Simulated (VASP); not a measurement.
OSZICAR of a VASP run on NiO (rock salt, AFM-II order):

OSZICAR:
```
       N       E                     dE             d eps       ncg     rms          rms(c)
DAV:   1     0.273713183814E+03    0.27371E+03   -0.17408E+04  5288   0.236E+03
DAV:   2     0.550588388455E+01   -0.26821E+03   -0.25160E+03  5384   0.433E+02
DAV:   3    -0.264772404749E+02   -0.31983E+02   -0.30288E+02  5996   0.167E+02
DAV:   4    -0.275653301743E+02   -0.10881E+01   -0.10794E+01  5868   0.324E+01
DAV:   5    -0.275957014717E+02   -0.30371E-01   -0.30351E-01  6216   0.514E+00    0.207E+01
DAV:   6    -0.247920396503E+02    0.28037E+01   -0.43351E+01  7832   0.110E+02    0.215E+01
DAV:   7    -0.233473805708E+02    0.14447E+01   -0.71467E+00  6776   0.809E+01    0.962E+00
DAV:   8    -0.235387916435E+02   -0.19141E+00   -0.20504E+00  5868   0.128E+01    0.626E+00
DAV:   9    -0.234567743806E+02    0.82017E-01   -0.18370E-01  8356   0.120E+01    0.163E+00
DAV:  10    -0.234748204824E+02   -0.18046E-01   -0.72733E-02  7504   0.412E+00    0.790E-01
DAV:  11    -0.234745828801E+02    0.23760E-03   -0.13765E-02  8176   0.334E+00    0.145E-01
DAV:  12    -0.234749489008E+02   -0.36602E-03   -0.34644E-03  5720   0.537E-01    0.105E-01
DAV:  13    -0.234748847363E+02    0.64165E-04   -0.29976E-04  7892   0.192E-01    0.439E-02
DAV:  14    -0.234748951465E+02   -0.10410E-04   -0.10262E-04  7284   0.184E-01    0.335E-02
DAV:  15    -0.234748922655E+02    0.28810E-05   -0.21333E-05  7640   0.744E-02    0.900E-03
DAV:  16    -0.234748924597E+02   -0.19418E-06   -0.31418E-06  7668   0.263E-02    0.266E-03
DAV:  17    -0.234748923870E+02    0.72710E-07   -0.17334E-07  3804   0.802E-03
   1 F= -.22354852E+02 E0= -.22354852E+02  d E =-.223549E+02  mag=     0.0000
```

Task: Which electronic solver shows in the log?

Result: It is blocked Davidson (ALGO = Normal, or the opening steps of other solvers). The INCAR had ALGO = Normal.

Task: How was spin treated?

Result: Collinear spin (ISPIN = 2): the summary line carries one mag value, 0.00 μB in the cell.

Task: Can the final energy be trusted as converged?

Result: The run converged. It stopped with EDIFF = 1E-7, NELM = 100, NSW = 40 and EDIFFG = -0.01 after 1 ionic step (PBE GGA, plane waves, VASP's PBE PAW potentials (set 64)).

The compound is NiO in the rock salt, AFM-II order structure. It was relaxed first under an external pressure of 5 GPa, which this run applies too (PSTRESS = 50). So F in the summary line is the enthalpy, with the pressure–volume term added, and the energy itself is that of the last DAV line, -23.4749 eV.
